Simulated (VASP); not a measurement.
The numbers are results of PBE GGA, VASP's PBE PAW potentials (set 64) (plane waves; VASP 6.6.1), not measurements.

VASP ran on this input.

**INCAR**
```
LWAVE = .FALSE.
LASPH = .TRUE.
ENCUT = 400   ! plane-wave cut-off (eV)
GGA = PE
ISIF = 3   ! ions, shape and volume
NSW = 60   ! most ionic steps
PREC = Accurate
ALGO = Normal   ! blocked Davidson
LREAL = Auto   ! projection in real space or not
LMAXMIX = 4   ! l cut-off of mixed one-centre charges
SIGMA = 0.1   ! width (eV)
EDIFF = 1E-6   ! SCF stop (eV)
ISMEAR = 1
NELM = 100   ! most electronic steps
EDIFFG = -0.02   ! ionic stop
SYSTEM = Ga4In4As8
LCHARG = .FALSE.
IBRION = 2   ! conjugate gradients
```

File POSCAR:
```
Ga4In4As8
1
   -0.0000000000     5.9826576175     5.9826576175
    5.9701067116     0.0025264089     5.9801312086
    5.9701067116     5.9801312086     0.0025264089
In As Ga
4 8 4
Direct
  0.9996156073   0.0003843927   0.0003843927
  0.9994577856   0.9999197925   0.4999197925
  0.9996156073   0.5003843927   0.5003843927
  0.5007026294   0.4999197925   0.9999197925
  0.1346191057   0.1348393658   0.1153072986
  0.1405629159   0.1198345143   0.6198345143
  0.1197680556   0.6198345143   0.1198345143
  0.1346191057   0.6153072986   0.6348393658
  0.6152342299   0.1153072986   0.1348393658
  0.6114463600   0.1295007896   0.6295007896
  0.6295520608   0.6295007896   0.1295007896
  0.6152342299   0.6348393658   0.6153072986
  0.0006703862   0.4998609965   0.9998609965
  0.4996471499   0.0003528501   0.0003528501
  0.4996076208   0.9998609965   0.4998609965
  0.4996471499   0.5003528501   0.5003528501
```

File KPOINTS:
```
Regular mesh
0
gamma
  4 4 4
```

POTCAR, in this order: In_d As Ga_d (PBE.64 set). Program: vasp_std.

Output of the run:

### OSZICAR
```
       N       E                     dE             d eps       ncg     rms          rms(c)
DAV:   1     0.142222770174E+04    0.14222E+04   -0.52825E+04  3120   0.176E+03
DAV:   2     0.204598148690E+03   -0.12176E+04   -0.11846E+04  3336   0.517E+02
DAV:   3    -0.424251996255E+02   -0.24702E+03   -0.23344E+03  3528   0.211E+02
DAV:   4    -0.641045142154E+02   -0.21679E+02   -0.21213E+02  3840   0.594E+01
DAV:   5    -0.651725518688E+02   -0.10680E+01   -0.10599E+01  4488   0.141E+01    0.112E+01
DAV:   6    -0.636705880499E+02    0.15020E+01   -0.32252E+00  4378   0.131E+01    0.559E+00
DAV:   7    -0.635565274713E+02    0.11406E+00   -0.16957E+00  4352   0.427E+00    0.179E+00
DAV:   8    -0.635632742626E+02   -0.67468E-02   -0.29194E-01  3986   0.421E+00    0.687E-01
DAV:   9    -0.635617277266E+02    0.15465E-02   -0.31176E-02  3768   0.191E+00    0.439E-01
DAV:  10    -0.635635111682E+02   -0.17834E-02   -0.89071E-03  4050   0.114E+00    0.319E-01
DAV:  11    -0.635642797360E+02   -0.76857E-03   -0.38375E-03  3800   0.407E-01    0.397E-02
DAV:  12    -0.635642772942E+02    0.24418E-05   -0.56229E-04  5250   0.156E-01    0.481E-02
DAV:  13    -0.635642904838E+02   -0.13190E-04   -0.16482E-04  3648   0.525E-02    0.940E-03
DAV:  14    -0.635642917438E+02   -0.12600E-05   -0.13983E-05  3328   0.442E-02    0.176E-02
DAV:  15    -0.635642925125E+02   -0.76867E-06   -0.78238E-06  2848   0.159E-02
   1 F= -.63564293E+02 E0= -.63564639E+02  d E =-.635643E+02
       N       E                     dE             d eps       ncg     rms          rms(c)
DAV:   1    -0.635696314124E+02   -0.53397E-02   -0.15578E-01  4440   0.295E+00    0.465E-01
DAV:   2    -0.635657419229E+02    0.38895E-02   -0.16581E-02  4226   0.110E+00    0.182E-01
DAV:   3    -0.635649000414E+02    0.84188E-03   -0.26875E-03  4506   0.428E-01    0.735E-02
DAV:   4    -0.635648805362E+02    0.19505E-04   -0.38193E-04  3854   0.152E-01    0.525E-02
DAV:   5    -0.635648672362E+02    0.13300E-04   -0.52445E-05  4236   0.890E-02    0.192E-02
DAV:   6    -0.635648685476E+02   -0.13114E-05   -0.13433E-05  3060   0.418E-02    0.435E-03
DAV:   7    -0.635648694790E+02   -0.93146E-06   -0.73438E-06  2456   0.125E-02
   2 F= -.63564869E+02 E0= -.63565200E+02  d E =-.576967E-03
```

File OUTCAR:
```
------------------------ aborting loop because EDIFF is reached ----------------------------------------
  FORCE on cell =-STRESS in cart. coord.  units (eV):
  Direction    XX          YY          ZZ          XY          YZ          ZX
  --------------------------------------------------------------------------------------
  Total       -0.0502877     -0.0107674     -0.0107674      0.0000000      0.0324097      0.0000000
  in kB       -0.1890791     -0.0404848     -0.0404848      0.0000000      0.1218587      0.0000000
  external PRESSURE =      -0.0900162 kB  Pullay stress =       0.0000000 kB
  volume of cell :      426.12
      direct lattice vectors                 reciprocal lattice vectors
     0.000000000  5.978563176  5.978563176    -0.083818557  0.083632135  0.083632135
     5.965266128  0.002233892  5.976329284     0.083818557 -0.083694680  0.083694680
     5.965266128  5.976329284  0.002233892     0.083818557  0.083694680 -0.083694680
 POSITION                                       TOTAL-FORCE (eV/Angst)
 -----------------------------------------------------------------------------------
      0.00592      5.97856      5.97856         0.009466     -0.000000     -0.000000
      8.94723      8.96489     11.95193         0.001025     -0.005478     -0.005478
      5.97118      8.96784      8.96784         0.009466     -0.000000     -0.000000
      8.94723      8.97080      5.98376         0.001025      0.005478      0.005478
      1.49206      1.49424      1.61005         0.001655      0.002658     -0.004390
      4.41204      4.54432      1.55727        -0.002028     -0.001852     -0.001852
      4.41204      1.43425      4.42129        -0.002028      0.001852      0.001852
      7.45732      4.59933      4.48352         0.001655     -0.004390      0.002658
      1.49206      4.48433      4.36851         0.001655     -0.002658      0.004390
      4.52706      7.41813      4.43108        -0.002730      0.000774      0.000774
      4.52706      4.53900      7.52604        -0.002730     -0.000774     -0.000774
      7.45732      7.35779      7.47361         0.001655      0.004390     -0.002658
      8.94623      5.97950      2.99245        -0.001341     -0.013312     -0.013312
      0.00373      2.98928      2.98928        -0.007702      0.000000      0.000000
      8.94623      5.97763      8.96467        -0.001341      0.013312      0.013312
      5.96900      5.97856      5.97856        -0.007702      0.000000      0.000000
 -----------------------------------------------------------------------------------
    total drift:                               -0.003926      0.000010      0.000010
  FREE ENERGIE OF THE ION-ELECTRON SYSTEM (eV)
  ---------------------------------------------------
  free  energy   TOTEN  =       -63.5648694790 eV

  energy  without entropy=      -63.5658611991  energy(sigma->0) =      -63.56520005

 reached required accuracy - stopping structural energy minimisation
```
(Selected blocks of OUTCAR.)

**CONTCAR**
```
Ga4In4As8
   1.00000000000000
     0.0000000000000000    5.9785631758252142    5.9785631758252142
     5.9652661283049229    0.0022338918582394    5.9763292839669733
     5.9652661283049229    5.9763292839669733    0.0022338918582394
  In              As              Ga
     4     8     4
Direct
     0.9995040357656103    0.0004959642343897    0.0004959642343897
     0.9993741781713921    0.9999439448858151    0.4999439448858150
     0.9995040357656103    0.5004959642343897    0.5004959642343897
     0.5007379320569850    0.4999439448858150    0.9999439448858151
     0.1345562019511893    0.1347554228600715    0.1153688516846992
     0.1404777505800398    0.1198110671348431    0.6198110671348430
     0.1199001152502759    0.6198110671348430    0.1198110671348431
     0.1345562019511893    0.6153688516846991    0.6347554228600715
     0.6153195235040330    0.1153688516846992    0.1347554228600715
     0.6115229126923707    0.1294520088292118    0.6294520088292118
     0.6295730696492128    0.6294520088292118    0.1294520088292118
     0.6153195235040330    0.6347554228600715    0.6153688516846991
     0.0004833827230587    0.4998601910463867    0.9998601910463868
     0.4996874505754152    0.0003125494245848    0.0003125494245848
     0.4997962351841607    0.9998601910463868    0.4998601910463867
     0.4996874505754152    0.5003125494245848    0.5003125494245848
```

OUTCAR:
```
 val. band max:        3.6575422057   @ k =   0.0000   0.0000   0.0000

 cond. band min:       3.7224033051   @ k =   0.0000   0.0000   0.0000


 Fermi energy:         3.7164212338

 k-point     1 :       0.0000    0.0000    0.0000
  band No.  band energies     occupation
      1     -11.0999      2.00000
      2     -11.0996      2.00000
      3     -11.0984      2.00000
      4     -11.0899      2.00000
      5     -11.0723      2.00000
      6     -11.0632      2.00000
      7     -11.0515      2.00000
      8     -11.0509      2.00000
      9     -11.0378      2.00000
     10     -11.0339      2.00000
     11     -11.0274      2.00000
     12     -11.0265      2.00000
     13     -11.0206      2.00000
     14     -11.0165      2.00000
     15     -11.0098      2.00000
     16     -11.0033      2.00000
     17     -10.9886      2.00000
     18     -10.9879      2.00000
     19     -10.9806      2.00000
     20     -10.9800      2.00000
     21     -10.6867      2.00000
     22     -10.6570      2.00000
     23     -10.6272      2.00000
     24     -10.6101      2.00000
     25     -10.6024      2.00000
     26     -10.5703      2.00000
     27     -10.5427      2.00000
     28     -10.5304      2.00000
     29     -10.5298      2.00000
     30     -10.5248      2.00000
     31     -10.5127      2.00000
     32     -10.5051      2.00000
     33     -10.4895      2.00000
     34     -10.4718      2.00000
     35     -10.4695      2.00000
     36     -10.4543      2.00000
     37     -10.4522      2.00000
     38     -10.4493      2.00000
     39     -10.4446      2.00000
     40     -10.4217      2.00000
     41      -8.1916      2.00000
     42      -6.7904      2.00000
     43      -6.7590      2.00000
     44      -6.7423      2.00000
     45      -6.7362      2.00000
     46      -6.1884      2.00000
     47      -6.1757      2.00000
     48      -6.1676      2.00000
     49      -2.7272      2.00000
     50      -2.5649      2.00000
     51      -2.3648      2.00000
...
```

Unless said otherwise, spin-orbit coupling is left out, though it shifts the bands of the heavy elements here.
